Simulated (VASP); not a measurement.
These are LDA (Ceperley-Alder, Perdew-Zunger), VASP's LDA PAW potentials (set 64) (plane waves; VASP) values and carry that method's errors. For the first row: Numerical set-up: 400 eV cut-off, 10×10×10 Γ-centred mesh, tetrahedra with Blöchl corrections, potentials Zn Cd Te Se.

| system | energy (eV/atom) |
|---|---|
| ZnCdTeSe (space group R3m) | -3.2540 |
| Zn (hcp) | -1.8736 |
| Cd (hcp) | -1.5195 |
| Te (trig) | -3.8022 |
| Se (trig) | -4.1591 |

The references are the elements' solids at the same level; no temperature or zero-point terms are added.     Spin-orbit coupling is left out; its effect largely cancels between the compound and the elements. ZnCdTeSe is an ordered zincblende-type model cell, not the disordered alloy.

What is the formation energy per atom of ZnCdTeSe?

The references average (1×(-1.8736) + 1×(-1.5195) + 1×(-3.8022) + 1×(-4.1591))/4 = -2.8386 eV, so the formation energy is -3.2540 − (-2.8386) = -0.415 eV/atom.
